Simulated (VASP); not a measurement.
Records of electronic-structure calculations.

```
A metal, barrier and metal stack: HfN/WS2/HfB2
1.0
     3.17000    0.00000    0.00000
    -1.58500    2.74530    0.00000
     0.00000    0.00000   40.30329
Hf N S W B
4 2 4 2 4
Direct
  0.33333 0.66667 0.19886
  0.00000 0.00000 0.26859
  0.33333 0.66667 0.71496
  0.33333 0.66667 0.80117
  0.66667 0.33333 0.22788
  0.33333 0.66667 0.28965
  0.66667 0.33333 0.36691
  0.66667 0.33333 0.44484
  0.33333 0.66667 0.52324
  0.33333 0.66667 0.60117
  0.33333 0.66667 0.40593
  0.66667 0.33333 0.56219
  0.66667 0.33333 0.67506
  0.00000 0.00000 0.67499
  0.66667 0.33333 0.75941
  0.00000 0.00000 0.75940
# method: PBE, no spin polarisation; plane waves and PAW (Hf, N, S, W, B) (and 1 further level or step)
# program: VASP 6.6.1
# settings of one run: PAW datasets (Hf, N, S, W, B), PAW release PBE 64, 9×9×1 k-mesh, ENCUT 400 eV, ISMEAR -1, SIGMA 0.1 eV
# notes: Values taken over the cell’s volume include its vacuum. Spin-orbit coupling is left out, which matters for the heavy elements here. The cell in the plane was kept as given and was not relaxed here.
# work function of the clean slab: 4.51 eV
# work function of the lower face: 4.85 eV
```

Wall times in the study that this comes from, which may hold more runs than are used here (VASP, PBE, Hf2B2WS2N, 16 atoms, k-mesh 9×9×1, cutoff 400 eV), all on 4 MPI ranks of Intel Xeon 6975P-C (Granite Rapids), shared host:

| run | wall time |
| --- | --- |
| relaxation of atoms | 9.8 min |
| SCF and DOS | 63 s |

[Lines on the potential files, build, host, timing and source positions are cut from VASP's logs without a mark.]

[Logs are printed without paths, hosts, clocks, repeated set-up lines and the standing remarks that a program may print on its own settings, such as how far it seeks lower states.]

[Hosts, paths, dates, database ids (printed as entryN), source tags and the programs' standing remarks are cut or masked in the printed files.]

[Runs that stopped without an error message from VASP are left out.]

[In band tables of VASP the shares of atoms and orbitals are scaled to a sum of 1 inside the atoms' spheres.]
